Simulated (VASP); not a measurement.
# YHg (Pm-3m) in VASP: single point with PBEsol

Aim: the single point of YHg with PBEsol.

Program: VASP 6.6.1. These are calculated values, not measurements. Logs are shortened: lines on timing, memory, paths and dates and some standing lists are left out, and cuts for length are marked.

### Step 1. The cell of the first run

It takes space group Pm-3m (No. 221, cubic). The conventional cell has a = 3.666 Å, b = 3.666 Å, c = 3.666 Å, α = 90.00°, β = 90.00°, γ = 90.00°. Y (site symmetry m-3m) has 8 Hg at 3.17 Å and 6 Y at 3.67 Å within 4.2 Å. Within 4.2 Å of Hg (site symmetry m-3m) lie 8 Y at 3.17 Å and 6 Hg at 3.67 Å.

### Step 2. Single point, PBEsol (24.63 Å³/atom)

Input file INCAR:

```
ALGO = Fast ; EDIFF = 1E-6
ENCUT = 520 ; GGA = PS
ISIF = 2 ; ISMEAR = 0
LASPH = True ; LCHARG = False
LREAL = False ; LWAVE = False
NBANDS = 18 ; NELM = 60
PREC = Accurate ; SIGMA = 0.05
```

Input file KPOINTS:

```
k-points
0
Gamma
  10 10 10
```

Input file POSCAR:

```
YHg
1.0
    3.6658706682      0.0000000000      0.0000000000
    0.0000000000      3.6658706682      0.0000000000
    0.0000000000      0.0000000000      3.6658706682
Y Hg
1 1
Direct
    0.0000000000      0.0000000000      0.0000000000
    0.5000000000      0.5000000000      0.5000000000
```

Potentials or basis: VASP PAW PBE potentials, release 64 (Y_sv, Hg).

Run with:

```bash
> cat potpaw_PBE.64/Y_sv/POTCAR potpaw_PBE.64/Hg/POTCAR > POTCAR
> mpirun -np 1 vasp_std > vasp.out
```

OUTCAR:

```text
EDIFF = 1E-6
   ENCUT = 520
   GGA = PS
   ISIF = 2
   ISMEAR = 0
   LASPH = True
   LREAL = False
   NELM = 60
   PREC = Accurate

 ion  position               nearest neighbor table
   1  0.000  0.000  0.000-   2 3.17   2 3.17   2 3.17   2 3.17   2 3.17   2 3.17   2 3.17   2 3.17

   2  0.500  0.500  0.500-   1 3.17   1 3.17   1 3.17   1 3.17   1 3.17   1 3.17   1 3.17   1 3.17

  LATTYP: Found a simple cubic cell.
 ALAT       =     3.6658706682

  Lattice vectors:

 A1 = (   3.6658706682,   0.0000000000,   0.0000000000)
 A2 = (   0.0000000000,   3.6658706682,   0.0000000000)
 A3 = (   0.0000000000,   0.0000000000,   3.6658706682)

Analysis of symmetry for initial positions (statically):
=====================================================================
 Subroutine PRICEL returns:
 Original cell was already a primitive cell.

 Routine SETGRP: Setting up the symmetry group for a
 simple cubic supercell.

 Subroutine GETGRP returns: Found 48 space group operations
 (whereof 48 operations were pure point group operations)
 out of a pool of 48 trial point group operations.

The static configuration has the point symmetry O_h .

Analysis of symmetry for dynamics (positions and initial velocities):
=====================================================================
 Subroutine PRICEL returns:
 Original cell was already a primitive cell.

 Routine SETGRP: Setting up the symmetry group for a
 simple cubic supercell.

 Subroutine GETGRP returns: Found 48 space group operations
 (whereof 48 operations were pure point group operations)
 out of a pool of 48 trial point group operations.

The dynamic configuration has the point symmetry O_h .

 Subroutine INISYM returns: Found 48 space group operations
 (whereof 48 operations are pure point group operations),
 and found     1 'primitive' translations

----------------------------------------------------------------------------------------

                                     Primitive cell

  volume of cell :      49.2642

  direct lattice vectors                    reciprocal lattice vectors
     3.665870668  0.000000000  0.000000000     0.272786492  0.000000000  0.000000000
     0.000000000  3.665870668  0.000000000     0.000000000  0.272786492  0.000000000
     0.000000000  0.000000000  3.665870668     0.000000000  0.000000000  0.272786492

  length of vectors
     3.665870668  3.665870668  3.665870668     0.272786492  0.272786492  0.272786492

  position of ions in fractional coordinates (direct lattice)
     0.000000000  0.000000000  0.000000000
     0.500000000  0.500000000  0.500000000

  ion indices of the primitive-cell ions
   primitive index   ion index
                 1           1
                 2           2

----------------------------------------------------------------------------------------

 KPOINTS: k-points

Automatic generation of k-mesh.
 Grid dimensions read from file:
 generate k-points for:   10   10   10

 Generating k-lattice:

  Cartesian coordinates                     Fractional coordinates (reciprocal lattice)
     0.027278649  0.000000000  0.000000000     0.100000000  0.000000000  0.000000000
     0.000000000  0.027278649  0.000000000     0.000000000  0.100000000  0.000000000
     0.000000000  0.000000000  0.027278649     0.000000000  0.000000000  0.100000000

  Length of vectors
     0.027278649  0.027278649  0.027278649

  Shift w.r.t. Gamma in fractional coordinates (k-lattice)
     0.000000000  0.000000000  0.000000000

 Subroutine IBZKPT returns following result:
 ===========================================

 Found     56 irreducible k-points:

 Following reciprocal coordinates:
            Coordinates               Weight
  0.000000  0.000000  0.000000      1.000000
  0.100000  0.000000  0.000000      6.000000
  0.200000  0.000000  0.000000      6.000000
  0.300000  0.000000  0.000000      6.000000
  0.400000  0.000000  0.000000      6.000000
  0.500000  0.000000  0.000000      3.000000
[... 16 lines left out ...]
  0.200000  0.100000  0.100000     24.000000
  0.300000  0.100000  0.100000     24.000000
 [... further k-points ...]
   k-points           NKPTS =     56   k-points in BZ     NKDIM =     56   number of bands    NBANDS=     18
   number of dos      NEDOS =    301   number of ions     NIONS =      2
   total plane-waves  NPLWV =  21952
   dimension x,y,z NGX =    28 NGY =   28 NGZ =   28
   dimension x,y,z NGXF=    56 NGYF=   56 NGZF=   56
   ions per type =               1   1
   NGX,Y,Z   is equivalent  to a cutoff of  12.70, 12.70, 12.70 a.u.
   NGXF,Y,Z  is equivalent  to a cutoff of  25.40, 25.40, 25.40 a.u.
 SYSTEM =  unknown system
   PREC   = accura    normal or accurate (medium, high low for compatibility)
   ISTART =      0    job   : 0-new  1-cont  2-samecut
   ICHARG =      2    charge: 1-file 2-atom 10-const
   ISPIN  =      1    spin polarized calculation?
   LNONCOLLINEAR =      F non collinear calculations
   LSORBIT =      F    spin-orbit coupling
   LASPH  =      T    aspherical Exc in radial PAW
   ENCUT  =  520.0 eV  38.22 Ry    6.18 a.u.   6.82  6.82  6.82*2*pi/ulx,y,z
   NELM   =     60;   NELMIN=  2; NELMDL= -5     # of ELM steps
   EDIFF  = 0.1E-05   stopping-criterion for ELM
   LREAL  =      F    real-space projection
   EDIFFG = 0.1E-04   stopping-criterion for IOM
   NSW    =      0    number of steps for IOM
   IBRION =     -1    ionic relax: 0-MD 1-quasi-New 2-CG
   NFREE  =      0    steps in history (QN), initial steepest desc. (CG)
   ISIF   =      2    stress and relaxation
   ISYM   =      2    0-nonsym 1-usesym 2-fastsym
   POTIM  = 0.5000    time-step for ionic-motion
   TEBEG  =    0.0;   TEEND  =   0.0 temperature during run
   PSTRESS=    0.0 pullay stress
   NELECT =      23.0000    total number of electrons
   NUPDOWN=      -1.0000    fix difference up-down
   EMIN   =  10.00;   EMAX   =-10.00  energy-range for DOS
   EFERMI =   0.00;   METHOD = LEGACY
   ISMEAR =     0;   SIGMA  =   0.05  broadening in eV -4-tet -1-fermi 0-gaus
   EFERMI_NEDOS =   21; number of points for ismear=-14 and -15
   IALGO  =     68    algorithm
   IMIX   =      4    mixing-type and parameters
     AMIX     =   0.40;   BMIX     =  1.00
     AMIX_MAG =   1.60;   BMIX_MAG =  1.00
  volume/ion in A,a.u.               =      24.63       166.23
  Fermi-wavevector in a.u.,A,eV,Ry     =   1.270010  2.399970 21.945165  1.612924
  Thomas-Fermi vector in A             =   2.403020
   LORBIT       =      0    0 simple, 1 ext, 2 COOP (PROOUT), +10 PAW based schemes
   GGA     = PS    functional components
   LHFCALC =     F    Hartree Fock is set to
   AEXX    =    0.0000 exact exchange contribution
   IVDW    =     0    specifies the selected vdW correction
   LEPSILON=     F    determine dielectric tensor
   LRPA    =     F    only Hartree local field effects (RPA)
 non-spin polarized calculation
 RMM-DIIS sequential band-by-band and
 Gauss-broadening in eV      SIGMA  =   0.05
  energy-cutoff  :      520.00
  volume of cell :       49.26
 maximum number of plane-waves:      1357
 NGX is ok and might be reduce to    28
   NGX = 13   NGY = 13   NGZ = 13

 number of electron      22.9999998 magnetization

 Free energy of the ion-electron system (eV)
  ---------------------------------------------------
  ext. energy  EPLUGINS =         0.00000000
  ---------------------------------------------------
  free energy    TOTEN  =        -8.61057662 eV

  energy without entropy =       -8.60802012  energy(sigma->0) =       -8.60929837

 E-fermi :   3.9867     XC(G=0): -10.8147

 val. band max:        3.9720607533   @ k =   0.4000   0.2000   0.2000
 cond. band min:       3.9920994352   @ k =   0.4000   0.0000   0.0000
 fundamental gap:      0.0200386819
 Fermi energy:         3.9866888628

 k-point     1 :       0.0000    0.0000    0.0000
  band No.  band energies     occupation
      1     -39.0950      2.00000
      2     -18.9935      2.00000
      3     -18.9935      2.00000
      4     -18.9935      2.00000
      5      -4.1027      2.00000
      6      -3.8166      2.00000
[... 10 lines left out ...]
     17       8.4746      0.00000
     18       8.4746      0.00000

 k-point     2 :       0.1000    0.0000    0.0000
  band No.  band energies     occupation
      1     -39.0933      2.00000
      2     -19.0208      2.00000
      3     -18.9917      2.00000
      4     -18.9917      2.00000
      5      -3.9620      2.00000
      6      -3.8013      2.00000
[... 10 lines left out ...]
     17       9.3909      0.00000
     18       9.3909      0.00000

 k-point     3 :       0.2000    0.0000    0.0000
  band No.  band energies     occupation
      1     -39.0889      2.00000
      2     -19.0916      2.00000
      3     -18.9871      2.00000
      4     -18.9871      2.00000
      5      -3.7607      2.00000
      6      -3.7195      2.00000
[... 10 lines left out ...]
     17      10.6669      0.00000
     18      10.6670      0.00000

 k-point     4 :       0.3000    0.0000    0.0000
  band No.  band energies     occupation
      1     -39.0834      2.00000
      2     -19.1774      2.00000
      3     -18.9814      2.00000
      4     -18.9814      2.00000
      5      -3.7095      2.00000
      6      -3.5686      2.00000
[... 375 lines left out ...]
      4     -19.0139      2.00000
      5      -3.7169      2.00000
      6      -3.7169      2.00000
[... 10 lines left out ...]
     17       9.3519      0.00000
     18       9.3519      0.00000

 k-point    23 :       0.2000    0.1000    0.1000
  band No.  band energies     occupation
      1     -39.0856      2.00000
      2     -19.0863      2.00000
      3     -19.0124      2.00000
      4     -19.0092      2.00000
      5      -3.6832      2.00000
      6      -3.6164      2.00000
[... 10 lines left out ...]
     17       9.9275      0.00000
     18      10.5986      0.00000

 k-point    24 :       0.3000    0.1000    0.1000
  band No.  band energies     occupation
      1     -39.0802      2.00000
      2     -19.1701      2.00000
      3     -19.0048      2.00000
      4     -19.0033      2.00000
      5      -3.6407      2.00000
      6      -3.5036      2.00000
[... 10 lines left out ...]
     17      10.6986      0.00000
     18      11.8429      0.00000

 [... further k-points ...]

------------------------ aborting loop because EDIFF is reached ----------------------------------------

  FORCE on cell =-STRESS in cart. coord.  units (eV):
  Direction    XX          YY          ZZ          XY          YZ          ZX
  --------------------------------------------------------------------------------------
  -------------------------------------------------------------------------------------
  Total       -0.0036739     -0.0036739     -0.0036739     -0.0000000     -0.0000000      0.0000000
  in kB       -0.1194833     -0.1194833     -0.1194833     -0.0000000     -0.0000000      0.0000000
  external PRESSURE =      -0.1194833 kB  Pullay stress =       0.0000000 kB

 VOLUME and BASIS-vectors are now :
 -----------------------------------------------------------------------------
  energy-cutoff  :      520.00
  volume of cell :       49.26
      direct lattice vectors                 reciprocal lattice vectors
     3.665870668  0.000000000  0.000000000     0.272786492  0.000000000  0.000000000
     0.000000000  3.665870668  0.000000000     0.000000000  0.272786492  0.000000000
     0.000000000  0.000000000  3.665870668     0.000000000  0.000000000  0.272786492

 POSITION                                       TOTAL-FORCE (eV/Angst)
 -----------------------------------------------------------------------------------
      0.00000      0.00000      0.00000         0.000000      0.000000      0.000000
      1.83294      1.83294      1.83294         0.000000      0.000000      0.000000
 -----------------------------------------------------------------------------------
    total drift:                                0.000000      0.000000      0.000000

  FREE ENERGIE OF THE ION-ELECTRON SYSTEM (eV)
  ---------------------------------------------------
  free  energy   TOTEN  =        -8.6105766213 eV

  energy  without entropy=       -8.6080201195  energy(sigma->0) =       -8.60929837
```

It took 50 s on 1 thread of Intel Xeon Platinum 8375C at 2.90GHz (Ice Lake), shared host; peak memory 0.2 GiB.

Results:

```yaml
Free_energy: -8.6106 eV
Pressure: 0.0 GPa
Band_gap_on_the_k_mesh: zero (an odd number of electrons rules out a gap without spin polarisation)
```

Levels at points of the mesh, in eV from the Fermi level:
| k point | band 8 | band 9 | band 10 | band 11 | band 12 | band 13 | band 14 | band 15 | band 16 | band 17 |
| --- | --- | --- | --- | --- | --- | --- | --- | --- | --- | --- |
| (0.00, 0.00, 0.00) | -7.20 | -7.20 | -7.20 | 0.24 | 0.24 | 3.85 | 3.85 | 3.85 | 4.49 | 4.49 |
| (0.50, 0.00, 0.00) | -7.31 | -7.13 | -5.01 | -3.70 | -0.02 | 1.03 | 1.03 | 3.60 | 4.85 | 8.73 |
| (0.50, 0.50, 0.00) | -7.47 | -6.78 | -4.58 | -0.56 | -0.56 | 0.51 | 2.89 | 2.89 | 4.82 | 5.54 |
| (0.50, 0.50, 0.50) | -6.76 | -6.76 | -2.06 | -2.06 | -2.06 | -1.91 | 4.95 | 4.95 | 5.47 | 5.47 |

Caveat: the PAW data sets were made with another functional, which shifts forces and pressure a little; spin-orbit coupling is left out, which moves the levels of the heavy elements.
